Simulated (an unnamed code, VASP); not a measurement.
# Cross-check of CsSnH3 between VASP and the unnamed code

Wanted: the spread between two codes on one cell, functional and k mesh. The cell is generated by rule, not measured, and may not be a known phase. The cell is taken from a series of runs on this material, whose earlier steps may have relaxed, scaled, displaced or heated it; both programs get it as it stands.

Main program and level: unnamed code; plane waves, with VASP 6.6.1 beside it; LDA.

The structure was built from a prototype and need not be the compound's stable phase.

## Step 1: Set-up

It takes space group Pm-3m (No. 221, cubic). Conventional cell: a = 4.347 Å, b = 4.347 Å, c = 4.347 Å, α = 90.00°, β = 90.00°, γ = 90.00°. Cs has 12 H at 3.07 Å nearest. Sn has 6 H at 2.17 Å nearest. Nearest to H lie 2 Sn at 2.17 Å and 4 Cs at 3.07 Å and 8 H at 3.07 Å. Farther neighbours are not listed.

Coordinates:

```cif
data_structure
_symmetry_space_group_name_H-M 'Pm-3m'
_symmetry_Int_Tables_number 221
_cell_length_a 4.3473
_cell_length_b 4.3473
_cell_length_c 4.3473
_cell_angle_alpha 90.000
_cell_angle_beta 90.000
_cell_angle_gamma 90.000
_cell_volume 82.16
loop_
_atom_site_label
_atom_site_type_symbol
_atom_site_symmetry_multiplicity
_atom_site_Wyckoff_symbol
_atom_site_fract_x
_atom_site_fract_y
_atom_site_fract_z
_atom_site_occupancy
Cs1 Cs 1 a 0.00000 0.00000 0.00000 1
Sn1 Sn 1 b 0.50000 0.50000 0.50000 1
H1 H 3 c 0.50000 0.50000 0.00000 1
```

## Step 2: VASP: relaxation of cell and atoms, LDA

The relaxed volume is the usual yardstick between codes: in a stiff, nearly cubic crystal its relative difference is about their pressure difference at one cell divided by the bulk modulus.

Lines of VASP's logs that name or quote its potential files are left out.

INCAR

```
PREC = Accurate
ENCUT = 600
EDIFF = 1E-6
ISMEAR = 0
SIGMA = 0.1
LREAL = False
LASPH = True
NELM = 80
ALGO = Normal
ISIF = 3
LWAVE = False
LCHARG = False
IBRION = 2
NSW = 100
EDIFFG = -0.003
```

POSCAR

```
CsSnH3
1.0
    4.3473203898      0.0000000000      0.0000000000
    0.0000000000      4.3473203898      0.0000000000
    0.0000000000      0.0000000000      4.3473203898
Cs Sn H
1 1 3
Direct
    0.0000000000      0.0000000000      0.0000000000
    0.5000000000      0.5000000000      0.5000000000
    0.5000000000      0.5000000000      0.0000000000
    0.5000000000      0.0000000000      0.5000000000
    0.0000000000      0.5000000000      0.5000000000
```

KPOINTS

```
Automatic mesh
0
Gamma
  6 6 6
```

The projector-augmented-wave data sets are Cs_sv, Sn_d and H (LDA family, release 64).

Started as:

```sh
$ mpirun -np 1 vasp_std > vasp.out
```

Log:

```text
[banner, memory and clock lines left out]
POSCAR found type information on POSCAR CsSnH
 POSCAR found :  3 types and       5 ions
 LDA part: xc-table for (Slater(with rela. corr.)+CA(PZ))
 , standard interpolation
 POSCAR, INCAR and KPOINTS ok, starting setup
 FFT: planning ... GRIDC
 FFT: planning ... GRID_SOFT
 FFT: planning ... GRID
 WAVECAR not read
 entering main loop
N       E                     dE             d eps       ncg     rms          rms(c)
DAV:   1     0.188184521572E+03    0.18818E+03   -0.14069E+04   680   0.195E+03
DAV:   2     0.225953175547E+01   -0.18592E+03   -0.18202E+03   770   0.389E+02
DAV:   3    -0.161218684409E+02   -0.18381E+02   -0.18230E+02   776   0.115E+02
DAV:   4    -0.167864857901E+02   -0.66462E+00   -0.66044E+00   870   0.229E+01
DAV:   5    -0.167977411317E+02   -0.11255E-01   -0.11250E-01   903   0.305E+00    0.463E+00
DAV:   6    -0.160777500844E+02    0.71999E+00   -0.83536E-01   877   0.626E+00    0.217E+00
DAV:   7    -0.158967404250E+02    0.18101E+00   -0.92366E-01   795   0.504E+00    0.582E-01
DAV:   8    -0.159022137006E+02   -0.54733E-02   -0.13564E-01   763   0.266E+00    0.305E-01
DAV:   9    -0.158979256013E+02    0.42881E-02   -0.18612E-02   888   0.107E+00    0.859E-02
DAV:  10    -0.158978788518E+02    0.46749E-04   -0.11397E-03   724   0.245E-01    0.404E-02
DAV:  11    -0.158979124315E+02   -0.33580E-04   -0.69289E-04   844   0.139E-01    0.382E-02
DAV:  12    -0.158978586928E+02    0.53739E-04   -0.18165E-04   787   0.651E-02    0.646E-03
DAV:  13    -0.158978589660E+02   -0.27322E-06   -0.22392E-05   779   0.279E-02    0.876E-04
DAV:  14    -0.158978589912E+02   -0.25170E-07   -0.48034E-07   410   0.519E-03
   1 F= -.15897859E+02 E0= -.15891940E+02  d E =-.158979E+02
       N       E                     dE             d eps       ncg     rms          rms(c)
DAV:   1    -0.158987503521E+02   -0.89139E-03   -0.17771E-02   711   0.189E+00    0.144E-01
DAV:   2    -0.158981250401E+02    0.62531E-03   -0.12275E-03   846   0.524E-01    0.651E-02
DAV:   3    -0.158979675876E+02    0.15745E-03   -0.51478E-04   860   0.307E-01    0.106E-02
DAV:   4    -0.158979638482E+02    0.37394E-05   -0.30566E-05   712   0.548E-02    0.464E-03
DAV:   5    -0.158979627489E+02    0.10992E-05   -0.62988E-07   383   0.993E-03    0.238E-03
DAV:   6    -0.158979623908E+02    0.35811E-06   -0.69211E-07   349   0.986E-03
   2 F= -.15897962E+02 E0= -.15892053E+02  d E =-.103400E-03
       N       E                     dE             d eps       ncg     rms          rms(c)
DAV:   1    -0.158991691487E+02   -0.12064E-02   -0.26248E-02   711   0.230E+00    0.175E-01
DAV:   2    -0.158982427595E+02    0.92639E-03   -0.18180E-03   846   0.637E-01    0.792E-02
DAV:   3    -0.158980094811E+02    0.23328E-03   -0.76469E-04   858   0.374E-01    0.129E-02
DAV:   4    -0.158980039721E+02    0.55090E-05   -0.45540E-05   714   0.670E-02    0.565E-03
DAV:   5    -0.158980023519E+02    0.16202E-05   -0.98592E-07   437   0.121E-02    0.289E-03
DAV:   6    -0.158980018185E+02    0.53344E-06   -0.99253E-07   380   0.119E-02
   3 F= -.15898002E+02 E0= -.15892110E+02  d E =-.142827E-03
[... lines that VASP prints between these steps are left out, but for these:]
 reached required accuracy - stopping structural energy minimisation
```

From OUTCAR (step 2):

```text
 ion  position               nearest neighbor table
   1  0.000  0.000  0.000-
   2  0.500  0.500  0.500-   3 2.17   4 2.17   5 2.17   3 2.17   4 2.17   5 2.17
   3  0.500  0.500  0.000-   2 2.17   2 2.17
   4  0.500  0.000  0.500-   2 2.17   2 2.17
   5  0.000  0.500  0.500-   2 2.17   2 2.17

----------------------------------------------------------------------------------------

  volume of cell :      82.1609

  direct lattice vectors                    reciprocal lattice vectors
     4.347320390  0.000000000  0.000000000     0.230026754  0.000000000  0.000000000
     0.000000000  4.347320390  0.000000000     0.000000000  0.230026754  0.000000000
     0.000000000  0.000000000  4.347320390     0.000000000  0.000000000  0.230026754

 Following reciprocal coordinates:
            Coordinates               Weight
  0.000000  0.000000  0.000000      1.000000
  0.166667  0.000000  0.000000      6.000000
  0.333333  0.000000  0.000000      6.000000
  0.500000  0.000000  0.000000      3.000000
  0.166667  0.166667  0.000000     12.000000
  0.333333  0.166667  0.000000     24.000000
  0.500000  0.166667  0.000000     12.000000
  0.333333  0.333333  0.000000     12.000000
  0.500000  0.333333  0.000000     12.000000
  0.500000  0.500000  0.000000      3.000000
  0.166667  0.166667  0.166667      8.000000
  0.333333  0.166667  0.166667     24.000000
  0.500000  0.166667  0.166667     12.000000
  0.333333  0.333333  0.166667     24.000000
  0.500000  0.333333  0.166667     24.000000
  0.500000  0.500000  0.166667      6.000000
  0.333333  0.333333  0.333333      8.000000
  0.500000  0.333333  0.333333     12.000000
  0.500000  0.500000  0.333333      6.000000
  0.500000  0.500000  0.500000      1.000000
   k-points           NKPTS =     20   k-points in BZ     NKDIM =     20   number of bands    NBANDS=     17
[...]
10      -3.5689      2.00000
     11      -0.4323      2.00000
     12       0.1344      2.00000
     13       4.0576      1.99999
     14       4.8702      0.00000
     15       5.9220      0.00000
     16       8.0840      0.00000
     17       8.4620      0.00000

 k-point    10 :       0.5000    0.5000    0.0000
  band No.  band energies     occupation
      1     -18.0761      2.00000
      2     -17.2036      2.00000
      3     -17.1856      2.00000
      4     -17.1856      2.00000
      5     -17.1771      2.00000
      6     -17.1755      2.00000
      7      -5.6586      2.00000
      8      -5.6586      2.00000
      9      -4.6844      2.00000
     10      -3.9051      2.00000
     11      -0.1504      2.00000
     12      -0.1504      2.00000
     13       3.8675      2.00000
     14       5.2509      0.00000
     15       5.4944      0.00000
     16       7.7165      0.00000
     17       7.7165      0.00000

 k-point    11 :       0.1667    0.1667    0.1667
  band No.  band energies     occupation
      1     -18.1281      2.00000
      2     -17.2071      2.00000
      3     -17.2071      2.00000
      4     -17.1841      2.00000
      5     -17.1841      2.00000
      6     -17.1822      2.00000
      7      -5.8993      2.00000
      8      -5.0402      2.00000
      9      -5.0402      2.00000
     10      -3.7445      2.00000
     11       0.7633      2.00000
     12       0.7633      2.00000
     13       2.7244      2.00000
     14       6.1642      0.00000
     15       6.1642      0.00000
     16       8.0614      0.00000
     17       8.0629      0.00000

 k-point    12 :       0.3333    0.1667    0.1667
  band No.  band energies     occupation
      1     -18.1045      2.00000
      2     -17.2069      2.00000
      3     -17.1940      2.00000
      4     -17.1862      2.00000
      5     -17.1841      2.00000
      6     -17.1817      2.00000
      7      -6.0687      2.00000
      8      -5.1200      2.00000
      9      -4.9478      2.00000
     10      -3.4030      2.00000
     11      -0.2413      2.00000
     12       0.6293      2.00000
     13       2.7671      2.00000
     14       6.0952      0.00000
     15       7.1438      0.00000
     16       7.3395      0.00000
     17       7.8137      0.00000

------------------------ aborting loop because EDIFF is reached ----------------------------------------

  FORCE on cell =-STRESS in cart. coord.  units (eV):
  Direction    XX          YY          ZZ          XY          YZ          ZX
  --------------------------------------------------------------------------------------
  augment   161.80671   161.80671   161.80671     0.00000     0.00000     0.00000
  -------------------------------------------------------------------------------------
  Total       -0.0016662     -0.0016662     -0.0016662      0.0000000      0.0000000     -0.0000000
  in kB       -0.0323500     -0.0323500     -0.0323500      0.0000000      0.0000000     -0.0000000
  external PRESSURE =      -0.0323500 kB  Pullay stress =       0.0000000 kB

 VOLUME and BASIS-vectors are now :
 -----------------------------------------------------------------------------
  energy-cutoff  :      600.00
  volume of cell :       82.52
      direct lattice vectors                 reciprocal lattice vectors
     4.353669601  0.000000000 -0.000000000     0.229691293  0.000000000  0.000000000
    -0.000000000  4.353669601  0.000000000    -0.000000000  0.229691293  0.000000000
    -0.000000000 -0.000000000  4.353669601     0.000000000 -0.000000000  0.229691293

 POSITION                                       TOTAL-FORCE (eV/Angst)
 -----------------------------------------------------------------------------------
      0.00000      0.00000      0.00000         0.000000      0.000000      0.000000
      2.17683      2.17683      2.17683        -0.000000     -0.000000      0.000000
      2.17683      2.17683     -0.00000         0.000000      0.000000      0.000000
      2.17683      0.00000      2.17683         0.000000      0.000000      0.000000
     -0.00000      2.17683      2.17683         0.000000      0.000000      0.000000
 -----------------------------------------------------------------------------------
    total drift:                                0.000000      0.000000      0.000000

  FREE ENERGIE OF THE ION-ELECTRON SYSTEM (eV)
  ---------------------------------------------------
  free  energy   TOTEN  =       -15.8980018185 eV

  energy  without entropy=      -15.8862188849  energy(sigma->0) =      -15.89211035

 reached required accuracy - stopping structural energy minimisation

[... 8 further parts left out ...]
```

CONTCAR:

```
CsSnH3
   1.00000000000000
     4.3536696007737117    0.0000000000000000   -0.0000000000000000
    -0.0000000000000000    4.3536696007737117    0.0000000000000000
    -0.0000000000000000   -0.0000000000000000    4.3536696007737117
  Cs              Sn              H
     1     1     3
Direct
     0.0000000000000000    0.0000000000000000    0.0000000000000000
     0.5000000000000000    0.5000000000000000    0.5000000000000000
     0.5000000000000000    0.5000000000000000    0.0000000000000000
     0.5000000000000000    0.0000000000000000    0.5000000000000000
     0.0000000000000000    0.5000000000000000    0.5000000000000000
```

(Continued in part 2 of 2.)

[Lines on the potential files, build, host, timing and source positions are cut from VASP's logs without a mark.]

[Logs are printed without paths, hosts, clocks, repeated set-up lines and the standing remarks that a program may print on its own settings, such as how far it seeks lower states.]

[Hosts, paths, dates, database ids (printed as entryN), source tags and the programs' standing remarks are cut or masked in the printed files.]

[VASP runs that did not converge can be left out without a line of their own.]
